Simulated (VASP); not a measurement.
Data:

```
SnO2
1.0
    4.77018     0.00000     0.00000
    0.00000     4.77018     0.00000
    0.00000     0.00000     3.21980
Sn O
2 4
Direct
  0.00000   0.00000   0.00000
  0.50000   0.50000   0.50000
  0.30638   0.30638   0.00000
  0.80638   0.19362   0.50000
  0.19362   0.80638   0.50000
  0.69362   0.69362   0.00000
```

Level of theory: PBEsol GGA, VASP's PBE PAW potentials (set 64) (plane waves; VASP). Run with 600 eV cut-off, 8×8×10 Γ-centred mesh, Gaussian smearing of 0.050 eV, potentials Sn_d O.

Unless said otherwise, spin-orbit coupling is left out, though it shifts the bands of the heavy elements here.

Each row applies one change to this cell, which was relaxed at other settings and keeps the small stress of the first row; at a fixed cut-off the stress holds a Pulay part, so it need not integrate to ΔE exactly. Stress is in GPa, positive when the cell is compressed; gaps are those on the k-mesh, and 0.00 means metallic.

```csv
change,ΔE (meV/atom),σxx,σyy,σzz,"largest shear component, with its sign (GPa)",largest force (eV/Å),gap (eV)
none,0.0,-0.04,-0.04,-0.35,0.00,0.014,0.88
shear strain γ_xy = +0.5 % with the ions relaxed,0.2,-0.05,-0.05,-0.38,-0.95,0.001,0.87
shear strain γ_xy = -0.5 % with the ions relaxed,0.2,-0.05,-0.05,-0.38,0.95,0.001,0.87
shear strain γ_xy = +1.0 % with the ions relaxed,0.7,-0.02,-0.02,-0.37,-1.91,0.000,0.87
shear strain γ_xy = +2.5 % with the ions relaxed,4.5,0.11,0.11,-0.24,-4.77,0.002,0.88
shear strain γ_xy = -2.5 % with the ions relaxed,4.5,0.11,0.11,-0.24,4.77,0.002,0.88
shear strain γ_xy = +3.0 % with the ions relaxed,6.5,0.19,0.19,-0.18,-5.72,0.000,0.88
shear strain γ_xy = -3.0 % with the ions relaxed,6.5,0.19,0.19,-0.18,5.72,0.000,0.88
```

Failed runs are left out, and for metals the shear rows, which the mesh's noise covers.

The compound is SnO2 in the rutile structure.
